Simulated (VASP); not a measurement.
A convergence study with VASP on Ru (hcp): one setting is varied, all else stays as given below, so the limit is that of these other settings.

```yaml
crystal:
  lattice:
    - [1.35500, -2.34693, 0.00000]
    - [1.35500, 2.34693, 0.00000]
    - [0.00000, 0.00000, 4.28000]
  atoms:
    - { symbol: Ru, position: [0.33333, 0.66667, 0.25000] }
    - { symbol: Ru, position: [0.66667, 0.33333, 0.75000] }
```

Computed with PBE GGA, VASP's PBE PAW potentials (set 64) (plane waves; VASP). The tightest run used: 550 eV cut-off, 13×13×8 Γ-centred mesh, first-order Methfessel-Paxton smearing of 0.10 eV, potentials Ru_pv.

Task: The settings run are NBANDS = 15; NBANDS = 16; NBANDS = 18; NBANDS = 22; NBANDS = 30; NBANDS = 46; NBANDS = 78; NBANDS = 142. From which on does the energy per atom stay within 0.005 eV/atom of the tightest run?

Result: From NBANDS = 16 on: it is off by 0.0000 there and by no more than 0.005 in any finer run, while NBANDS = 15 is off by 0.0972.
```json
[
 {"setting": "NBANDS = 15", "E (eV/atom)": "-9.1345", "bands": "15", "difference judged (eV/atom)": "0.0972"},
 {"setting": "NBANDS = 16", "E (eV/atom)": "-9.2317", "bands": "16", "difference judged (eV/atom)": "0.0000"},
 {"setting": "NBANDS = 18", "E (eV/atom)": "-9.2317", "bands": "18", "difference judged (eV/atom)": "0.0000"},
 {"setting": "NBANDS = 22", "E (eV/atom)": "-9.2317", "bands": "22", "difference judged (eV/atom)": "0.0000"},
 {"setting": "NBANDS = 30", "E (eV/atom)": "-9.2317", "bands": "30", "difference judged (eV/atom)": "0.0000"},
 {"setting": "NBANDS = 46", "E (eV/atom)": "-9.2317", "bands": "46", "difference judged (eV/atom)": "0.0000"},
 {"setting": "NBANDS = 78", "E (eV/atom)": "-9.2317", "bands": "78", "difference judged (eV/atom)": "0.0000"},
 {"setting": "NBANDS = 142", "E (eV/atom)": "-9.2317", "bands": "142", "difference judged (eV/atom)": "0.0000"}
]
```

VASP warned of too few bands at NBANDS = 15; NBANDS = 16.

Left out are rungs that failed or repeat a setting and relaxations that didn't move; long series are thinned to 24 rows.

The compound is Ru in the hcp structure. The cell was not relaxed at this level.
